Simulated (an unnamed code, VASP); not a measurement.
# MgBr2 (1T-MgBr2 bilayer, AA) in two plane-wave programs, part 2 of 2

Aim: how closely do two programs agree when they are given the same cell, functional and k mesh? Of the first pair: The structure shown is the start of the unnamed-code relaxation below; VASP solves that cell, so the two are compared at the walk's first step.

VASP 6.6.1 and the unnamed code.

So far: Set-up; the unnamed code: relaxation, PBE with D3(BJ); VASP: single point, PBE with D3(BJ), start cell, pair 1.

**3. VASP: single point, PBE with D3(BJ), start cell, pair 1 (continued)**

Level of this step: PBE with D3(BJ); plane waves and PAW (Br, Mg) (VASP).

Numbers of over 12 decimals in the logs are rounded to 6 here.

Parts of OUTCAR (step 3):

```text
ion  position               nearest neighbor table
   1  0.667  0.333  0.414-   5 2.56   5 2.56   5 2.56
   2  0.333  0.667  0.466-   5 2.56   5 2.56   5 2.56
   3  0.667  0.333  0.534-   6 2.56   6 2.56   6 2.56
   4  0.333  0.667  0.586-   6 2.56   6 2.56   6 2.56
   5  0.000  0.000  0.440-   1 2.56   1 2.56   1 2.56   2 2.56   2 2.56   2 2.56
   6  0.000  0.000  0.560-   4 2.56   4 2.56   4 2.56   3 2.56   3 2.56   3 2.56

  LATTYP: Found a hexagonal cell.
 ALAT       =     3.8800000000
 C/A-ratio  =    12.2042332474

 Subroutine GETGRP returns: Found 12 space group operations
 (whereof 12 operations were pure point group operations)

The static configuration has the point symmetry D_3d.

 Found     19 irreducible k-points:

   k-points           NKPTS =     19   k-points in BZ     NKDIM =     19   number of bands    NBANDS=     22

   dimension x,y,z NGX =    30 NGY =   30 NGZ =  360
   dimension x,y,z NGXF=    60 NGYF=   60 NGZF=  720

   ENCUT  =  520.0 eV  38.22 Ry    6.18 a.u.   7.21  7.21 88.04*2*pi/ulx,y,z

   NELECT =      32.0000    total number of electrons

 k-points in reciprocal lattice and weights: Automatic mesh
   0.00000000  0.00000000  0.00000000       0.007
   0.08333333 -0.00000000  0.00000000       0.042
   0.16666667  0.00000000  0.00000000       0.042
   0.25000000  0.00000000  0.00000000       0.042
   0.33333333  0.00000000  0.00000000       0.042
   0.41666667  0.00000000  0.00000000       0.042
   0.50000000  0.00000000  0.00000000       0.021
   0.08333333  0.08333333  0.00000000       0.042
   0.16666667  0.08333333  0.00000000       0.083
[...]
0.33333333  0.25000000  0.00000000       0.083
   0.33333333  0.33333333  0.00000000       0.014

 dipolmoment           0.000000      0.000000      0.000000 electrons x Angstroem

 average (electrostatic) potential at core
       1 -69.1766       2 -69.1825       3 -69.1825       4 -69.1766       5 -45.2297
       6 -45.2297

 E-fermi :  -2.7267

 k-point     1 :       0.0000    0.0000    0.0000
  band No.  band energies     occupation
    ...
     12      -5.7282      2.00000
     13      -5.7282      2.00000
     14      -5.6831      2.00000
     15      -5.6831      2.00000
     16      -5.1363      2.00000
     17      -0.4289      0.00000
     18       0.0821      0.00000
     19       0.5607      0.00000
     20       0.6947      0.00000
     21       1.6005      0.00000
    ...

 k-point     2 :       0.0833   -0.0000    0.0000
  band No.  band energies     occupation
    ...
     12      -5.8754      2.00000
     13      -5.7279      2.00000
     14      -5.6731      2.00000
     15      -5.6354      2.00000
     16      -5.0663      2.00000
     17      -0.1144      0.00000
     18       0.3274      0.00000
     19       0.7975      0.00000
     20       0.9062      0.00000
     21       1.6626      0.00000
    ...

 k-point     3 :       0.1667    0.0000    0.0000
  band No.  band energies     occupation
    ...
     12      -6.1904      2.00000
     13      -5.7507      2.00000
     14      -5.6750      2.00000
     15      -5.4646      2.00000
     16      -5.0299      2.00000
     17       0.5707      0.00000
     18       0.8045      0.00000
     19       1.2342      0.00000
     20       1.2730      0.00000
     21       1.8140      0.00000
    ...

 Edisp (eV)   -1.42844

  Total       5.14118     5.14118     8.86702    -0.00000     0.00000     0.00000
  in kB      13.34250    13.34251    23.01188    -0.00000     0.00000     0.00000
  external pressure =       16.57 kB  Pullay stress =        0.00 kB

  energy-cutoff  :      520.00
  volume of cell :      617.36
      direct lattice vectors                 reciprocal lattice vectors
     3.880000000  0.000000000  0.000000000     0.257731959  0.148801597  0.000000000
    -1.940000000  3.360179000  0.000000000     0.000000000  0.297603193  0.000000000
     0.000000000  0.000000000 47.352425000     0.000000000  0.000000000  0.021118243

 POSITION                                       TOTAL-FORCE (eV/Angst)
 -----------------------------------------------------------------------------------
      1.94000      1.12006     19.60000        -0.000000      0.000000     -1.795071
     -0.00000      2.24012     22.07621         0.000000     -0.000000      1.754217
      1.94000      1.12006     25.27621        -0.000000      0.000000     -1.754217
     -0.00000      2.24012     27.75243        -0.000000     -0.000000      1.795071
      0.00000      0.00000     20.83811        -0.000000      0.000000      0.025473
      0.00000      0.00000     26.51432        -0.000000      0.000000     -0.025473
 -----------------------------------------------------------------------------------
    total drift:                               -0.000000      0.000000      0.000000

  FREE ENERGIE OF THE ION-ELECTRON SYSTEM (eV)
  ---------------------------------------------------
  free  energy   TOTEN  =       -19.0731002242 eV

  energy  without entropy=      -19.0731002242  energy(sigma->0) =      -19.07310022

 vacuum level on the upper side and lower side of the slab         1.901         1.901

 total charge
# of ion       s       p       d       tot
------------------------------------------
    1        1.608   3.350   0.015   4.974
    2        1.609   3.351   0.016   4.976
    3        1.609   3.351   0.016   4.976
    4        1.608   3.350   0.015   4.974
    5        0.146   0.148   0.050   0.344
    6        0.146   0.148   0.050   0.344
--------------------------------------------------
tot          6.727  13.699   0.162  20.588

[... 3 further parts left out ...]
```

**4. Differences**

Known differences besides the potentials themselves: the unnamed code cuts the interaction across the vacuum, VASP repeats the sheet with a dipole correction (LDIPOL); the data sets hold 48 valence electrons in the unnamed code (on its default PAW (the set named soft_2) files) and 32 in VASP; the cutoff is 420 eV in the unnamed code and 520 eV in VASP. Total energies have different zeros and are not compared.

Forces (eV/Å; atoms numbered as in POSCAR):

| atom | unnamed code x, y, z | VASP x, y, z |
| --- | --- | --- |
| Br1 | 0.000, 0.000, -1.806 | 0.000, 0.000, -1.795 |
| Br2 | 0.000, 0.000, 1.766 | 0.000, 0.000, 1.754 |
| Br3 | 0.000, 0.000, -1.766 | 0.000, 0.000, -1.754 |
| Br4 | 0.000, 0.000, 1.806 | 0.000, 0.000, 1.795 |
| Mg5 | 0.000, 0.000, 0.026 | 0.000, 0.000, 0.025 |
| Mg6 | 0.000, 0.000, -0.026 | 0.000, 0.000, -0.025 |

The forces differ by 5.2 meV/Å r.m.s., which is 0.6 % of the r.m.s. force of 0.837 eV/Å (both taken over all components). Where the cell holds vacuum, a pressure given here is an average over it and none of the material.

**5. The unnamed code: relaxation, PBE with D3(BJ)**

This run makes the geometry at which the two programs are then compared.

The structure compared here is the end of the unnamed-code relaxation.

This is the run of step 2 again, met here at its other cell.

**6. VASP: single point, PBE with D3(BJ), relaxed cell, pair 2**

The same cell, functional, mesh and smearing now go to VASP, with its own data sets.

INCAR reads:

```
SYSTEM = MgBr2
PREC = Accurate
ENCUT = 520
EDIFF = 1E-06
NELM = 120
ISMEAR = -1
SIGMA = 0.05
LREAL = .FALSE.
ALGO = Normal
GGA = PE
IVDW = 12
NBANDS = 22
LORBIT = 11
LWAVE = .FALSE.
LCHARG = .FALSE.
ISIF = 2
LDIPOL = .TRUE.
IDIPOL = 3
DIPOL = 0.5 0.5 0.5
LVHAR = .TRUE.
LASPH = .TRUE.
GGA_COMPAT = .FALSE.
EFERMI = MIDGAP
NELMDL = -8
KPAR = 2
```

POSCAR reads:

```
MgBr2
1.0
    3.8219110657      0.0000000000      0.0000000000
   -1.9109555329      3.3098720739      0.0000000000
    0.0000000000      0.0000000000     47.3524247274
Br Mg
4 2
Direct
    0.6666666667      0.3333333333      0.4015571081
    0.3333333333      0.6666666667      0.4655140233
    0.6666666667      0.3333333333      0.5344859767
    0.3333333333      0.6666666667      0.5984428919
    0.0000000000      0.0000000000      0.4335841742
    0.0000000000      0.0000000000      0.5664158258
```

KPOINTS reads:

```
Automatic mesh
0
Gamma
12 12 1
0 0 0
```

PAW data sets: Br and Mg (PBE family, release 64).

Launch:

```
> mpirun -np 2 vasp_std
```

Output:

```text
[... set-up lines as in an earlier step ...]
 entering main loop
       N       E                     dE             d eps       ncg     rms          rms(c)
DAV:   1     0.287037127977E+03    0.28704E+03   -0.93367E+03   844   0.995E+02
DAV:   2     0.375239937315E+02   -0.24951E+03   -0.23804E+03  1412   0.173E+02
DAV:   3    -0.170460405812E+02   -0.54570E+02   -0.54312E+02  1060   0.957E+01
DAV:   4    -0.189890942433E+02   -0.19431E+01   -0.19399E+01  1034   0.237E+01
[...]
DAV:  20    -0.185770956789E+02   -0.24650E-04   -0.18167E-06   776   0.697E-03    0.242E-03
DAV:  21    -0.185770982648E+02   -0.25858E-05   -0.25908E-07   712   0.340E-03    0.188E-03
DAV:  22    -0.185770990972E+02   -0.83239E-06   -0.14986E-07   694   0.262E-03
   1 F= -.19940212E+02 E0= -.19940212E+02  d E =-.160926E-21
```

From OUTCAR (step 6):

```text
 Edisp (eV)   -1.36311

  Total      -0.12726    -0.12726    -0.08982     0.00000    -0.00000     0.00000
  in kB      -0.34038    -0.34038    -0.24025     0.00000    -0.00000     0.00000
  external pressure =       -0.31 kB  Pullay stress =        0.00 kB

 POSITION                                       TOTAL-FORCE (eV/Angst)
 -----------------------------------------------------------------------------------
      1.91096      1.10329     19.01470         0.000000      0.000000      0.015684
     -0.00000      2.20658     22.04322         0.000000      0.000000     -0.017484
      1.91096      1.10329     25.30921        -0.000000      0.000000      0.017484
     -0.00000      2.20658     28.33772        -0.000000     -0.000000     -0.015684
      0.00000      0.00000     20.53126        -0.000000      0.000000     -0.001047
      0.00000      0.00000     26.82116        -0.000000     -0.000000      0.001047
 -----------------------------------------------------------------------------------
    total drift:                                0.000000     -0.000000      0.000000

  FREE ENERGIE OF THE ION-ELECTRON SYSTEM (eV)
  ---------------------------------------------------
  free  energy   TOTEN  =       -19.9402120877 eV

  energy  without entropy=      -19.9402120877  energy(sigma->0) =      -19.94021209

[... 1 part as in an earlier step ...]

[... 2 further parts left out ...]
[key lines of the parts left out:]
E-fermi :  -3.0123
```

**7. Side by side**

What differs besides the data sets and the points named for the pairs above, as far as they apply: the data sets hold 48 valence electrons in the unnamed code (on its default PAW (the set named soft_2) files) and 32 in VASP. Total energies have different zeros and are not compared.

The two programs side by side:

| quantity | unnamed code | VASP | difference |
| --- | --- | --- | --- |
| gap on the k mesh (eV) | 4.684 | 4.675 | +0.009 |

The largest component of a force difference here is 16 meV/Å. A gap on the mesh is an upper bound, since the band edges may lie between its points. Where the cell holds vacuum, a pressure given here is an average over it and none of the material.

**8. What came out**

| Quantity | Value |
| --- | --- |
| r.m.s. force difference (single point, PBE with D3(BJ), start cell, pair 1) | 0.63 % of the r.m.s. force |
| difference in gap on the k mesh (single point, PBE with D3(BJ), relaxed cell, pair 2) | 0.0087 eV |
| r.m.s. force difference (single point, PBE with D3(BJ), relaxed cell, pair 2) | 7.6 meV/Å |

The r.m.s. force difference is 7.6 meV/Å (single point, PBE with D3(BJ), relaxed cell, pair 2), within the 12 meV/Å picked in this series as the mark of a large difference. The data sets hold unlike numbers of valence electrons (48 in the unnamed code and 32 in VASP), so part of the differences may come from the potentials. How closely two codes agree says nothing of how well the functional describes the real material.

[Lines on the potential files, build, host, timing and source positions are cut from VASP's logs without a mark.]

[Logs are printed without paths, hosts, clocks, repeated set-up lines and the standing remarks that a program may print on its own settings, such as how far it seeks lower states.]

[Hosts, paths, dates, database ids (printed as entryN), source tags and the programs' standing remarks are cut or masked in the printed files.]

[VASP runs that did not converge can be left out without a line of their own.]
